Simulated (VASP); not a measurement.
# A VASP study of CoO (r2SCAN): structure first, properties next, part 4 of 6

What structure and properties does r2SCAN give CoO, and how near are they to the measured ones? Left out of this account: 1 further run (core levels: core levels are not valid at this level). The start is a cell from a database of measured crystal structures.

VASP 6.6.1, plane waves and PAW; the level of theory is named at each step.

Still holding for the runs below: The cell holds one magnetic atom, so no antiferromagnetic order fits into it. Oxides and halides of Co are often magnetic insulators, and a metal at this level, without U or exact exchange, may be an artefact.

So far. Step 5 (Bands along the symmetry lines (r2SCAN)): Spin up: On this path the gap is indirect, 1.84 eV, with the valence top at L and the conduction bottom at Γ. The least direct gap is 4.80 eV. Spin down: of the bands kept, 2 cross the Fermi level on this path. Step 6 (Total and projected DOS (r2SCAN)): The finer mesh and the other smearing move the Fermi level by -0.01 eV from the 9×9×9 run, a small shift, which tests the Fermi level alone. The relaxed cell has a = 4.209 Å (conventional setting).

### 7. Zone-centre phonons (r2SCAN)

Level of this step: r2SCAN, spin-polarised from a ferromagnetic start; plane waves and PAW (Co, O) (VASP).

Zone-centre modes test whether the atoms sit at a minimum within this cell. IBRION = 6 takes the force constants from differences of forces between displaced cells, so the forces must be tight.

Input file INCAR:

```
SYSTEM = CoO
PREC = Accurate
ENCUT = 520
EDIFF = 1E-08
NELM = 100
ISMEAR = 1
SIGMA = 0.2
LREAL = .FALSE.
ALGO = Normal
METAGGA = R2SCAN
LASPH = .TRUE.
NBANDS = 14
ISPIN = 2
MAGMOM = 2.689 0.294
LMAXMIX = 4
LORBIT = 11
LWAVE = .FALSE.
LCHARG = .FALSE.
KPAR = 2
IBRION = 6
NFREE = 2
POTIM = 0.015
ISIF = 2
NSW = 1
```

Input file POSCAR:

```
CoO
1.0
    0.0000000000      2.1044315480      2.1044315480
    2.1044315480      0.0000000000      2.1044315480
    2.1044315480      2.1044315480      0.0000000000
Co O
1 1
Direct
    0.0000000000      0.0000000000      0.0000000000
    0.5000000000      0.5000000000      0.5000000000
```

Input file KPOINTS:

```
Automatic mesh
0
Gamma
16 16 16
0 0 0
```

Potentials, in the order of the species: Co and O (PBE family, release 64).

The run is started by

```sh
> mpirun -np 2 vasp_std
```

What it wrote:

```text
[... set-up lines as in an earlier step ...]
 entering main loop
       N       E                     dE             d eps       ncg     rms          rms(c)
DAV:   1     0.710514461234E+02    0.71051E+02   -0.72100E+03  8296   0.127E+03
DAV:   2    -0.219828469234E+02   -0.93034E+02   -0.81104E+02  9140   0.263E+02
DAV:   3    -0.270130607201E+02   -0.50302E+01   -0.49600E+01  8990   0.703E+01
DAV:   4    -0.270796858824E+02   -0.66625E-01   -0.66593E-01  9820   0.758E+00
DAV:   5    -0.270816400056E+02   -0.19541E-02   -0.19541E-02  9584   0.127E+00    0.168E+01
DAV:   6    -0.219152973328E+02    0.51663E+01   -0.25816E+01  8696   0.951E+01    0.210E+01
DAV:   7    -0.210398711371E+02    0.87543E+00   -0.64104E+00  9326   0.604E+01    0.955E+00
DAV:   8    -0.210684057685E+02   -0.28535E-01   -0.32004E-01 10576   0.728E+00    0.463E+00
DAV:   9    -0.210743399574E+02   -0.59342E-02   -0.19734E-01 12004   0.735E+00    0.114E+00
DAV:  10    -0.210672154168E+02    0.71245E-02   -0.25481E-02 10506   0.234E+00    0.673E-01
DAV:  11    -0.210654582820E+02    0.17571E-02   -0.17388E-02 10888   0.157E+00    0.265E-01
DAV:  12    -0.210647764663E+02    0.68182E-03   -0.12617E-03 10202   0.450E-01    0.663E-02
DAV:  13    -0.210647533353E+02    0.23131E-04   -0.29341E-04  8570   0.167E-01    0.257E-02
DAV:  14    -0.210647718452E+02   -0.18510E-04   -0.36417E-05  9380   0.642E-02    0.203E-02
DAV:  15    -0.210647695997E+02    0.22455E-05   -0.80558E-06 10728   0.343E-02    0.776E-03
DAV:  16    -0.210647699771E+02   -0.37735E-06   -0.16911E-06 10226   0.201E-02    0.180E-03
DAV:  17    -0.210647700302E+02   -0.53167E-07   -0.55981E-08  8724   0.279E-03    0.875E-04
DAV:  18    -0.210647698333E+02    0.19693E-06   -0.48357E-09  4858   0.138E-03    0.525E-04
DAV:  19    -0.210647698326E+02    0.68599E-09   -0.52066E-09  4306   0.110E-03
   1 F= -.21064770E+02 E0= -.21060765E+02  d E =-.120156E-01  mag=     3.0022
 Found     2 degrees of freedom:
 Finite differences POTIM= 0.01500 DOF=   2
 bond charge predicted
       N       E                     dE             d eps       ncg     rms          rms(c)
DAV:   1    -0.210550405375E+02    0.97293E-02   -0.86383E-01 19802   0.607E+00    0.638E-01
DAV:   2    -0.210632900703E+02   -0.82495E-02   -0.16102E-02 19910   0.124E+00    0.317E-01
DAV:   3    -0.210645515101E+02   -0.12614E-02   -0.17488E-03 23634   0.358E-01    0.158E-01
DAV:   4    -0.210643377522E+02    0.21376E-03   -0.36397E-04 27654   0.123E-01    0.114E-01
DAV:   5    -0.210642770054E+02    0.60747E-04   -0.78537E-04 23346   0.182E-01    0.502E-02
DAV:   6    -0.210643265663E+02   -0.49561E-04   -0.62825E-05 19790   0.719E-02    0.230E-02
DAV:   7    -0.210643265737E+02   -0.73430E-08   -0.31202E-06 20432   0.205E-02    0.152E-02
DAV:   8    -0.210643259717E+02    0.60196E-06   -0.17256E-06 28846   0.118E-02    0.121E-02
DAV:   9    -0.210643242289E+02    0.17429E-05   -0.62798E-06 24406   0.224E-02    0.711E-03
DAV:  10    -0.210643246133E+02   -0.38445E-06   -0.10758E-06 28794   0.101E-02    0.555E-03
DAV:  11    -0.210643246682E+02   -0.54906E-07   -0.64176E-07 26522   0.696E-03    0.408E-03
DAV:  12    -0.210643245086E+02    0.15962E-06   -0.14040E-06 23698   0.969E-03    0.172E-03
DAV:  13    -0.210643247439E+02   -0.23526E-06   -0.59589E-07 27648   0.655E-03    0.335E-04
DAV:  14    -0.210643250521E+02   -0.30827E-06   -0.18378E-08 13618   0.149E-03    0.179E-04
DAV:  15    -0.210643251346E+02   -0.82486E-07   -0.65406E-09 10120   0.722E-04    0.807E-05
DAV:  16    -0.210643251612E+02   -0.26586E-07   -0.36416E-09 10078   0.451E-04    0.515E-05
DAV:  17    -0.210643251908E+02   -0.29644E-07   -0.64709E-10 10054   0.293E-04    0.333E-05
DAV:  18    -0.210643251913E+02   -0.49727E-09   -0.67161E-11 10084   0.717E-05
   2 F= -.21064325E+02 E0= -.21060322E+02  d E =-.120103E-01  mag=     3.0022
[...]
3 F= -.21064334E+02 E0= -.21060331E+02  d E =-.120100E-01  mag=     3.0022
[...]
4 F= -.21064357E+02 E0= -.21060353E+02  d E =-.120103E-01  mag=     3.0022
 Finite differences progress:
  Degree of freedom:   2/  2
  Displacement:        1/  2
  Total:               3/  4
 bond charge predicted
       N       E                     dE             d eps       ncg     rms          rms(c)
DAV:   1    -0.210645733126E+02   -0.21656E-03   -0.35608E+00 19544   0.151E+01    0.326E-01
DAV:   2    -0.210645341779E+02    0.39135E-04   -0.54905E-02 20306   0.240E+00    0.139E-01
DAV:   3    -0.210642975681E+02    0.23661E-03   -0.10016E-03 21886   0.315E-01    0.778E-02
DAV:   4    -0.210643312572E+02   -0.33689E-04   -0.39381E-04 22652   0.184E-01    0.551E-02
DAV:   5    -0.210643973820E+02   -0.66125E-04   -0.19528E-04 21758   0.107E-01    0.631E-02
DAV:   6    -0.210643488223E+02    0.48560E-04   -0.38600E-04 24008   0.120E-01    0.218E-02
DAV:   7    -0.210643493491E+02   -0.52689E-06   -0.88630E-06 25160   0.318E-02    0.144E-02
DAV:   8    -0.210643480735E+02    0.12756E-05   -0.33415E-06 20750   0.209E-02    0.527E-03
DAV:   9    -0.210643480870E+02   -0.13518E-07   -0.10297E-06 20696   0.106E-02    0.297E-03
DAV:  10    -0.210643478855E+02    0.20152E-06   -0.95846E-08 22376   0.309E-03    0.245E-03
DAV:  11    -0.210643478410E+02    0.44537E-07   -0.25297E-07 17180   0.429E-03    0.116E-03
DAV:  12    -0.210643477151E+02    0.12589E-06   -0.38040E-08 11522   0.205E-03    0.818E-04
DAV:  13    -0.210643476501E+02    0.64947E-07   -0.19472E-08 10252   0.117E-03    0.601E-04
DAV:  14    -0.210643476231E+02    0.27052E-07   -0.29308E-08 10096   0.109E-03    0.248E-04
DAV:  15    -0.210643475665E+02    0.56591E-07   -0.11305E-08 10066   0.737E-04    0.618E-05
DAV:  16    -0.210643475266E+02    0.39899E-07   -0.15725E-09 10018   0.472E-04    0.928E-05
DAV:  17    -0.210643475165E+02    0.10071E-07   -0.13071E-10  9988   0.117E-04    0.813E-05
DAV:  18    -0.210643475163E+02    0.18736E-09   -0.88259E-11 10042   0.693E-05
   5 F= -.21064348E+02 E0= -.21060344E+02  d E =-.120106E-01  mag=     3.0022
 Finite differences progress:
  Degree of freedom:   2/  2
  Displacement:        2/  2
  Total:               4/  4
```

Elapsed: 26 min, on 2 MPI ranks of AMD EPYC 9R14 (Zen 4), shared host; peak memory 0.71 GiB.

From OUTCAR (step 7):

```text
   k-points           NKPTS =    145   k-points in BZ     NKDIM =    145   number of bands    NBANDS=     14

   NELECT =      15.0000    total number of electrons

 E-fermi :   8.2943

 spin component 1
 k-point     1 :       0.0000    0.0000    0.0000
  band No.  band energies     occupation
    ...
      5       4.5896      1.00000
      6       4.6058      1.00000
      7       4.8701      1.00000
      8       4.8702      1.00000
      9       4.8702      1.00000
     10       9.8792     -0.00000
     11      25.9633      0.00000
     12      27.2277      0.00000
     13      27.2278      0.00000
     14      27.2308      0.00000

 k-point     2 :       0.0625    0.0000    0.0000
  band No.  band energies     occupation
    ...
      5       4.5943      1.00000
      6       4.5976      1.00000
      7       5.0101      1.00000
      8       5.2648      1.00000
      9       5.2733      1.00000
     10      10.1665     -0.00000
     11      24.9427      0.00000
     12      27.1291      0.00000
     13      27.1306      0.00000
     14      27.9056      0.00000

  Total        0.0336307      0.0251345      0.0251345     -0.0000000      0.0000000      0.0000000
  in kB        2.8907610      2.1604589      2.1604589     -0.0000000      0.0000000      0.0000000
  external PRESSURE =       2.4038929 kB  Pullay stress =       0.0000000 kB

 POSITION                                       TOTAL-FORCE (eV/Angst)
 -----------------------------------------------------------------------------------
      0.00000      0.00000      0.00000        -0.060616      0.000000      0.000000
      2.08943      2.10443      2.10443         0.060616      0.000000      0.000000
 -----------------------------------------------------------------------------------
    total drift:                                0.000703      0.000000      0.000001

  FREE ENERGIE OF THE ION-ELECTRON SYSTEM (eV)
  ---------------------------------------------------
  free  energy   TOTEN  =       -21.0643475163 eV

  energy  without entropy=      -21.0523369046  energy(sigma->0) =      -21.06034398

 Eigenvectors and eigenvalues of the dynamical matrix
 ----------------------------------------------------

   1 f  =    8.858736 THz    55.661081 2PiTHz  295.495634 cm-1    36.636773 meV
             X         Y         Z           dx          dy          dz
      0.000000  0.000000  0.000000     0.000000    0.465609    0.000000
      2.104432  2.104432  2.104432     0.000000   -0.884990    0.000000

   2 f  =    8.858736 THz    55.661081 2PiTHz  295.495634 cm-1    36.636773 meV
             X         Y         Z           dx          dy          dz
      0.000000  0.000000  0.000000    -0.465609    0.000000    0.000000
      2.104432  2.104432  2.104432     0.884990    0.000000    0.000000

   3 f  =    8.858736 THz    55.661081 2PiTHz  295.495634 cm-1    36.636773 meV
             X         Y         Z           dx          dy          dz
      0.000000  0.000000  0.000000     0.000000    0.000000   -0.465609
      2.104432  2.104432  2.104432     0.000000    0.000000    0.884990

   4 f/i=    0.035225 THz     0.221323 2PiTHz    1.174969 cm-1     0.145678 meV
             X         Y         Z           dx          dy          dz
      0.000000  0.000000  0.000000     0.884990    0.000000    0.000000
      2.104432  2.104432  2.104432     0.465609    0.000000    0.000000

   5 f/i=    0.035225 THz     0.221323 2PiTHz    1.174969 cm-1     0.145678 meV
             X         Y         Z           dx          dy          dz
      0.000000  0.000000  0.000000     0.000000   -0.884990    0.000000
      2.104432  2.104432  2.104432     0.000000   -0.465609    0.000000

   6 f/i=    0.035225 THz     0.221323 2PiTHz    1.174969 cm-1     0.145678 meV
             X         Y         Z           dx          dy          dz
      0.000000  0.000000  0.000000     0.000000    0.000000    0.884990
      2.104432  2.104432  2.104432     0.000000    0.000000    0.465609

 ELASTIC MODULI CONTR FROM IONIC RELAXATION (kBar)
 Direction    XX          YY          ZZ          XY          YZ          ZX
 --------------------------------------------------------------------------------
 XX           0.0000      0.0000      0.0000      0.0000      0.0000      0.0000
 YY           0.0000      0.0000      0.0000      0.0000      0.0000      0.0000
 ZZ           0.0000      0.0000      0.0000      0.0000      0.0000      0.0000
 XY           0.0000      0.0000      0.0000      0.0000      0.0000      0.0000
 YZ           0.0000      0.0000      0.0000      0.0000      0.0000      0.0000
 ZX           0.0000      0.0000      0.0000      0.0000      0.0000      0.0000
 --------------------------------------------------------------------------------

 magnetization (x)
# of ion       s       p       d       tot
------------------------------------------
    1        0.024   0.020   2.646   2.690
    2        0.030   0.264   0.000   0.294
--------------------------------------------------
tot          0.054   0.285   2.646   2.984

[... 6 parts as in an earlier step ...]

[... 15 further parts left out ...]
```

The last energy, forces, stress and levels in OUTCAR belong to the last displaced cell, not to the cell of POSCAR.

This step gave:

```yaml
bands: 14
irreducible_k_points: 145
pressure_of_the_cell: 0.2210 GPa
largest_force_of_the_cell: 0 eV/Å
```

The modes at Γ (shares of kinetic energy by element, %):

```csv
mode,frequency (cm⁻¹),symmetry,Co %,O %
1,-1.2,acoustic,78,22
2,-1.2,acoustic,78,22
3,-1.2,acoustic,78,22
4,295.5,T1u,22,78
5,295.5,T1u,22,78
6,295.5,T1u,22,78
```

Displacements in mode 4 (295.5 cm⁻¹), the largest set to 1:
```
Co1  0.00  0.00 -0.27
O2   0.00  0.00  1.00
```

The three acoustic modes lie within 1.2 cm⁻¹ of zero, and all others are real. By the characters of their eigenvectors the optical modes sort into (cm⁻¹) infrared active: T1u 295.

### 8. Optical spectrum (r2SCAN)

LOPTICS sums transitions from filled to empty bands. NBANDS is raised for it.

Input file INCAR:

```
SYSTEM = CoO
PREC = Accurate
ENCUT = 520
EDIFF = 1E-06
NELM = 100
ISMEAR = 0
SIGMA = 0.05
LREAL = .FALSE.
ALGO = Normal
METAGGA = R2SCAN
LASPH = .TRUE.
NBANDS = 23
ISPIN = 2
MAGMOM = 2.689 0.294
LMAXMIX = 4
LORBIT = 11
LWAVE = .FALSE.
LCHARG = .FALSE.
KPAR = 2
LOPTICS = .TRUE.
NEDOS = 1500
CSHIFT = 0.1
```

POSCAR is that of step 7.

Input file KPOINTS:

```
Automatic mesh
0
Gamma
13 13 13
0 0 0
```

The run is started by

```sh
> mpirun -np 2 vasp_std
```

What it wrote:

```text
[... set-up lines as in an earlier step ...]
 entering main loop
       N       E                     dE             d eps       ncg     rms          rms(c)
DAV:   1     0.723539478870E+02    0.72354E+02   -0.62518E+03  8192   0.780E+02
DAV:   2    -0.216816837922E+02   -0.94036E+02   -0.81342E+02  8330   0.205E+02
DAV:   3    -0.270391250934E+02   -0.53574E+01   -0.52441E+01  9439   0.478E+01
DAV:   4    -0.270818206661E+02   -0.42696E-01   -0.42662E-01  9121   0.420E+00
DAV:   5    -0.270822357321E+02   -0.41507E-03   -0.41492E-03  9644   0.417E-01    0.168E+01
DAV:   6    -0.219759442211E+02    0.51063E+01   -0.15408E+01 10124   0.580E+01    0.212E+01
DAV:   7    -0.210689454037E+02    0.90700E+00   -0.46941E+00  9877   0.358E+01    0.945E+00
DAV:   8    -0.210639752114E+02    0.49702E-02   -0.16533E-01 10627   0.409E+00    0.451E+00
DAV:   9    -0.210739382893E+02   -0.99631E-02   -0.10366E-01 11937   0.398E+00    0.104E+00
DAV:  10    -0.210672936174E+02    0.66447E-02   -0.15163E-02 10269   0.146E+00    0.609E-01
DAV:  11    -0.210658059710E+02    0.14876E-02   -0.75802E-03 10343   0.721E-01    0.194E-01
DAV:  12    -0.210655528195E+02    0.25315E-03   -0.52615E-04  9699   0.196E-01    0.418E-02
DAV:  13    -0.210655363111E+02    0.16508E-04   -0.77232E-05  9568   0.637E-02    0.217E-02
DAV:  14    -0.210655564756E+02   -0.20164E-04   -0.10692E-05  8890   0.283E-02    0.137E-02
DAV:  15    -0.210655533348E+02    0.31408E-05   -0.74292E-07  7613   0.717E-03    0.552E-03
DAV:  16    -0.210655533598E+02   -0.24995E-07   -0.54883E-07  4865   0.839E-03
   1 F= -.21065553E+02 E0= -.21063408E+02  d E =-.429127E-02  mag=     3.0001
 optical routines
 imaginary and real dielectric function
 direction            1
 direction            2
 direction            3
```

Wall time 2.4 min (2 MPI ranks); peak memory 0.45 GiB.

From OUTCAR (step 8):

```text
   k-points           NKPTS =     84   k-points in BZ     NKDIM =     84   number of bands    NBANDS=     23

   NELECT =      15.0000    total number of electrons

 E-fermi :   8.3033

 spin component 1
 k-point     1 :       0.0000    0.0000    0.0000
  band No.  band energies     occupation
    ...
      5       4.6061      1.00000
      6       4.6061      1.00000
      7       4.8516      1.00000
      8       4.8516      1.00000
      9       4.8516      1.00000
     10       9.8795      0.00000
     11      25.9654      0.00000
     12      27.2291      0.00000
     13      27.2291      0.00000
     14      27.2292      0.00000
    ...

 k-point     2 :       0.0769    0.0000    0.0000
  band No.  band energies     occupation
    ...
      5       4.6085      1.00000
      6       4.6085      1.00000
      7       5.0504      1.00000
      8       5.3919      1.00000
      9       5.3919      1.00000
     10      10.3029      0.00000
     11      24.5985      0.00000
     12      27.0724      0.00000
     13      27.0724      0.00000
     14      28.0724      0.00000
    ...

  Total        0.0024042      0.0024042      0.0024042     -0.0000000      0.0000000      0.0000000
  in kB        0.2066515      0.2066515      0.2066515     -0.0000000      0.0000000      0.0000000
  external PRESSURE =       0.2066515 kB  Pullay stress =       0.0000000 kB

 POSITION                                       TOTAL-FORCE (eV/Angst)
 -----------------------------------------------------------------------------------
      0.00000      0.00000      0.00000         0.000000      0.000000      0.000000
      2.10443      2.10443      2.10443         0.000000     -0.000000     -0.000000
 -----------------------------------------------------------------------------------
    total drift:                                0.000000     -0.000000     -0.000000

  FREE ENERGIE OF THE ION-ELECTRON SYSTEM (eV)
  ---------------------------------------------------
  free  energy   TOTEN  =       -21.0655533598 eV

  energy  without entropy=      -21.0612620850  energy(sigma->0) =      -21.06340772

 plasma frequency squared (from intraband transitions) (eV^2)
  --------------------------------------------------------------------------------------
       5.317      -0.000       0.000
       0.000       5.317       0.000
       0.000       0.000       5.317

[... 9 parts as in an earlier step ...]

[... 13 further parts left out ...]
```

These are independent-particle spectra without excitons or local fields, and fine structure depends on the mesh and on CSHIFT. The intraband (Drude) part is not in this spectrum.

Numbers from this step:

| Item | Value |
| --- | --- |
| bands | 23 |
| irreducible k points | 84 |
| free energy (TOTEN) | -21.07 eV |
| Fermi energy | 8.303 eV |
| pressure | 0.02067 GPa |

The imaginary dielectric function, xx has structure finer than the step of the table below, so its rows give means over 0.5 eV, whole bins alone (the curve runs from 0 to 25.0 eV). Peaks (eV: height): 0.16: 46.7.

Table of imaginary dielectric function, xx by photon energy; means over each step:

```csv
photon energy (eV),"imaginary dielectric function, xx"
0.5,21.4
1.0,3.20
1.5,2.15
2.0,2.32
2.5,1.34
3.0,1.07
3.5,0.790
4.0,1.27
4.5,2.11
5.0,3.40
5.5,4.31
6.0,5.25
6.5,5.24
7.0,4.77
7.5,3.74
8.0,3.43
8.5,2.63
9.0,2.45
9.5,2.11
10.0,2.33
10.5,1.64
11.0,2.10
11.5,2.25
12.0,2.72
12.5,3.11
13.0,3.34
13.5,3.47
14.0,3.14
14.5,2.57
15.0,2.37
15.5,2.31
16.0,2.64
16.5,3.16
17.0,3.00
17.5,3.21
18.0,2.46
18.5,2.13
19.0,1.69
19.5,1.34
20.0,1.12
20.5,1.07
21.0,1.07
21.5,1.20
22.0,1.08
22.5,0.744
23.0,0.796
23.5,0.673
24.0,0.678
24.5,0.555
```

Real dielectric function, xx against photon energy:

```csv
photon energy (eV),"real dielectric function, xx"
0,78.9
1,0.549
2,3.03
3,4.10
4,5.77
5,6.06
6,4.71
7,1.35
8,1.27
9,1.20
10,1.60
11,2.39
12,2.69
13,2.06
14,0.850
15,1.01
16,1.21
17,0.533
18,-0.524
19,-0.756
20,-0.428
21,0.0560
22,-0.240
23,-0.0402
24,0.0552
```

(Part 4 of 6 ends here.)

[Lines on the potential files, build, host, timing and source positions are cut from VASP's logs without a mark.]

[Logs are printed without paths, hosts, clocks, repeated set-up lines and the standing remarks that a program may print on its own settings, such as how far it seeks lower states.]

[Hosts, paths, dates, database ids (printed as entryN), source tags and the programs' standing remarks are cut or masked in the printed files.]

[A measured line is paired with the nearest computed mode of its activity, which favours agreement.]

[In band tables of VASP the shares of atoms and orbitals are scaled to a sum of 1 inside the atoms' spheres.]
